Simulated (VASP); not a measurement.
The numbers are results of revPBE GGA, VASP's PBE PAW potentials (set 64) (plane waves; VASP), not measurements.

VASP ran on this input.

INCAR:
```
SYSTEM = ZrN
PREC = Accurate
ENCUT = 520
EDIFF = 1E-6
NELM = 100
ALGO = Normal
LREAL = .FALSE.
LASPH = .TRUE.
ISMEAR = 1
SIGMA = 0.1
GGA = RE
LMAXMIX = 4
LWAVE = .FALSE.
LCHARG = .FALSE.
IBRION = 2
ISIF = 3
NSW = 60
EDIFFG = -0.01
```

KPOINTS:
```
kpoints
0
G
 12 12 12
0 0 0
```

File POSCAR:
```
ZrN
1
   -0.0000000000     2.3064612525     2.3064612525
    2.3064612525    -0.0000000000     2.3064612525
    2.3064612525     2.3064612525     0.0000000000
Zr N
1 1
Direct
  0.0000000000   0.0000000000   0.0000000000
  0.5000000000   0.5000000000   0.5000000000
```

POTCAR, in this order: Zr_sv N (PBE.64 set). Program: vasp_std.

The resulting files:

### OUTCAR
```
 ion  position               nearest neighbor table
   1  0.000  0.000  0.000-   2 2.31   2 2.31   2 2.31   2 2.31   2 2.31   2 2.31
   2  0.500  0.500  0.500-   1 2.31   1 2.31   1 2.31   1 2.31   1 2.31   1 2.31
  LATTYP: Found a face centered cubic cell.
 ALAT       =     4.6129225050
 Subroutine PRICEL returns:
 Original cell was already a primitive cell.
 Subroutine GETGRP returns: Found 48 space group operations
The static configuration has the point symmetry O_h .
The dynamic configuration has the point symmetry O_h .
 Subroutine INISYM returns: Found 48 space group operations
 Subroutine IBZKPT returns following result:
 Found     72 irreducible k-points:

 Following reciprocal coordinates:
            Coordinates               Weight
  0.000000  0.000000  0.000000      1.000000
  0.083333  0.000000  0.000000      8.000000
  0.166667  0.000000  0.000000      8.000000
  0.250000  0.000000  0.000000      8.000000
  0.333333  0.000000  0.000000      8.000000
  0.416667  0.000000  0.000000      8.000000
  0.500000  0.000000  0.000000      4.000000
  0.083333  0.083333  0.000000      6.000000
  0.166667  0.083333  0.000000     24.000000
  0.250000  0.083333  0.000000     24.000000
  0.333333  0.083333  0.000000     24.000000
  0.416667  0.083333  0.000000     24.000000
  0.500000  0.083333  0.000000     24.000000
 -0.416667  0.083333  0.000000     24.000000
 -0.333333  0.083333  0.000000     24.000000
 -0.250000  0.083333  0.000000     24.000000
 -0.166667  0.083333  0.000000     24.000000
 -0.083333  0.083333  0.000000     12.000000
  0.166667  0.166667  0.000000      6.000000
  0.250000  0.166667  0.000000     24.000000
  0.333333  0.166667  0.000000     24.000000
  0.416667  0.166667  0.000000     24.000000
  0.500000  0.166667  0.000000     24.000000
 -0.416667  0.166667  0.000000     24.000000
 -0.333333  0.166667  0.000000     24.000000
 -0.250000  0.166667  0.000000     24.000000
 -0.166667  0.166667  0.000000     12.000000
  0.250000  0.250000  0.000000      6.000000
  0.333333  0.250000  0.000000     24.000000
  0.416667  0.250000  0.000000     24.000000
  0.500000  0.250000  0.000000     24.000000
 -0.416667  0.250000  0.000000     24.000000
 -0.333333  0.250000  0.000000     24.000000
 -0.250000  0.250000  0.000000     12.000000
  0.333333  0.333333  0.000000      6.000000
  0.416667  0.333333  0.000000     24.000000
  0.500000  0.333333  0.000000     24.000000
 -0.416667  0.333333  0.000000     24.000000
 -0.333333  0.333333  0.000000     12.000000
  0.416667  0.416667  0.000000      6.000000
   k-points           NKPTS =     72   k-points in BZ     NKDIM =     72   number of bands    NBANDS=     12
   number of dos      NEDOS =    301   number of ions     NIONS =      2
   total plane-waves  NPLWV =  13824
   dimension x,y,z NGX =    24 NGY =   24 NGZ =   24
   dimension x,y,z NGXF=    48 NGYF=   48 NGZF=   48
   ions per type =               1   1
   PREC   = accura    normal or accurate (medium, high low for compatibility)
   ISTART =      0    job   : 0-new  1-cont  2-samecut
   ICHARG =      2    charge: 1-file 2-atom 10-const
   ISPIN  =      1    spin polarized calculation?
   LNONCOLLINEAR =      F non collinear calculations
   LSORBIT =      F    spin-orbit coupling
   INIWAV =      1    electr: 0-lowe 1-rand  2-diag
   ENCUT  =  520.0 eV  38.22 Ry    6.18 a.u.   6.06  6.06  6.06*2*pi/ulx,y,z
   NELM   =    100;   NELMIN=  2; NELMDL= -5     # of ELM steps
   EDIFF  = 0.1E-05   stopping-criterion for ELM
   LREAL  =      F    real-space projection
   NLSPLINE    = F    spline interpolate recip. space projectors
   LMAXMIX     =    4 max onsite mixed and CHGCAR
...
```

File OSZICAR:
```
       N       E                     dE             d eps       ncg     rms          rms(c)
DAV:   1     0.130119511865E+03    0.13012E+03   -0.95582E+03  1728   0.141E+03
DAV:   2    -0.159528783423E+02   -0.14607E+03   -0.13859E+03  2060   0.368E+02
DAV:   3    -0.227587417869E+02   -0.68059E+01   -0.66866E+01  2456   0.767E+01
DAV:   4    -0.229984537500E+02   -0.23971E+00   -0.23951E+00  2252   0.129E+01
DAV:   5    -0.230029701032E+02   -0.45164E-02   -0.45155E-02  2408   0.165E+00    0.212E+01
DAV:   6    -0.196515959418E+02    0.33514E+01   -0.17491E+01  2116   0.333E+01    0.871E+00
DAV:   7    -0.195976424429E+02    0.53953E-01   -0.12109E+00  2248   0.858E+00    0.593E+00
DAV:   8    -0.195877382302E+02    0.99042E-02   -0.23934E-01  2040   0.437E+00    0.988E-01
DAV:   9    -0.195791583964E+02    0.85798E-02   -0.73403E-02  2208   0.171E+00    0.431E-01
DAV:  10    -0.195787606836E+02    0.39771E-03   -0.52435E-03  2032   0.789E-01    0.204E-01
DAV:  11    -0.195787517370E+02    0.89466E-05   -0.39803E-04  2052   0.220E-01    0.359E-02
DAV:  12    -0.195787479364E+02    0.38006E-05   -0.72613E-06  2308   0.300E-02    0.659E-03
DAV:  13    -0.195787481142E+02   -0.17776E-06   -0.37596E-07  1188   0.614E-03
   1 F= -.19578748E+02 E0= -.19579010E+02  d E =-.195787E+02
```

File OUTCAR:
```
------------------------ aborting loop because EDIFF is reached ----------------------------------------
  FORCE on cell =-STRESS in cart. coord.  units (eV):
  Direction    XX          YY          ZZ          XY          YZ          ZX
  --------------------------------------------------------------------------------------
  Total       -0.0047031     -0.0047031     -0.0047031      0.0000000      0.0000000      0.0000000
  in kB       -0.3070628     -0.3070628     -0.3070628      0.0000000      0.0000000      0.0000000
  external PRESSURE =      -0.3070628 kB  Pullay stress =       0.0000000 kB
  volume of cell :       24.54
      direct lattice vectors                 reciprocal lattice vectors
     0.000000000  2.306461253  2.306461253    -0.216782311  0.216782311  0.216782311
     2.306461253  0.000000000  2.306461253     0.216782311 -0.216782311  0.216782311
     2.306461253  2.306461253  0.000000000     0.216782311  0.216782311 -0.216782311
  FREE ENERGIE OF THE ION-ELECTRON SYSTEM (eV)
  ---------------------------------------------------
  free  energy   TOTEN  =       -19.5787481142 eV

  energy  without entropy=      -19.5795324909  energy(sigma->0) =      -19.57900957

 reached required accuracy - stopping structural energy minimisation
```
(Selected blocks of OUTCAR.)

File OUTCAR:
```
 val. band max:       11.7264419387   @ k =  -0.0833   0.0833   0.0000

 cond. band min:      11.8843022465   @ k =  -0.1667   0.2500   0.0833


 Fermi energy:        11.7763039361

 k-point     1 :       0.0000    0.0000    0.0000
  band No.  band energies     occupation
      1     -37.8605      2.00000
      2     -15.4987      2.00000
      3     -15.4987      2.00000
      4     -15.4987      2.00000
      5      -4.4429      2.00000
      6       9.1704      2.00000
      7       9.1704      2.00000
      8       9.1704      2.00000
      9      11.4249      2.00001
     10      11.4249      2.00001
     11      11.4249      2.00001
     12      13.3507     -0.00000

 k-point     2 :       0.0833    0.0000    0.0000
  band No.  band energies     occupation
      1     -37.8519      2.00000
      2     -15.5790      2.00000
      3     -15.5047      2.00000
      4     -15.5047      2.00000
      5      -4.3093      2.00000
      6       8.5974      2.00000
      7       8.7866      2.00000
      8       8.7866      2.00000
      9      11.6157      2.04555
     10      11.6280      2.05679
     11      11.6280      2.05679
     12      13.8447      0.00000

 k-point     3 :       0.1667    0.0000    0.0000
  band No.  band energies     occupation
      1     -37.8284      2.00000
      2     -15.7918      2.00000
      3     -15.5211      2.00000
      4     -15.5211      2.00000
      5      -3.9437      2.00000
      6       7.4435      2.00000
      7       8.0243      2.00000
      8       8.0243      2.00000
      9      11.9482     -0.03546
     10      12.1351     -0.00000
     11      12.1351     -0.00000
     12      15.0056      0.00000

 k-point     4 :       0.2500    0.0000    0.0000
  band No.  band energies     occupation
      1     -37.7960      2.00000
      2     -16.0680      2.00000
      3     -15.5434      2.00000
      4     -15.5434      2.00000
      5      -3.4375      2.00000
      6       6.2392      2.00000
...
```

The compound is ZrN in the rock salt structure. It was relaxed first. The start is the result of an earlier pass. The electron count is odd and the run is not spin-polarised, which forces a metal.
